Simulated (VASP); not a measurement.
Given:

```xyz
2
Lattice="0.0000 3.3450 3.3450 3.3450 0.0000 3.3450 3.3450 3.3450 0.0000" Properties=species:S:1:pos:R:3 pbc="T T T"
Sn     0.0000     0.0000     0.0000
Sn     1.6725     1.6725     1.6725
```

The numbers are results of PBE GGA with D4 dispersion, VASP's PBE PAW potentials (set 64) (plane waves; VASP 6.6.1), not measurements. Numerical set-up: 520 eV cut-off, 10×10×10 Γ-centred mesh, first-order Methfessel-Paxton smearing of 0.10 eV, potentials Sn_d.

Question: The job: Sn (diamond), 2 atoms, PBE-D4, static run, 520 eV, 10×10×10 Γ-centred mesh. Roughly how much core time does it take on a busy server core?

Answer: About 70 core-seconds (one run on a shared machine, a rough figure). It had 47 irreducible k-points, 18 bands, up to 2044 plane waves and 12 electronic steps.

The compound is Sn in the diamond structure, grey tin, stable below 13 °C. This cell is one point of a volume scan, at 1.06 of the reference volume.
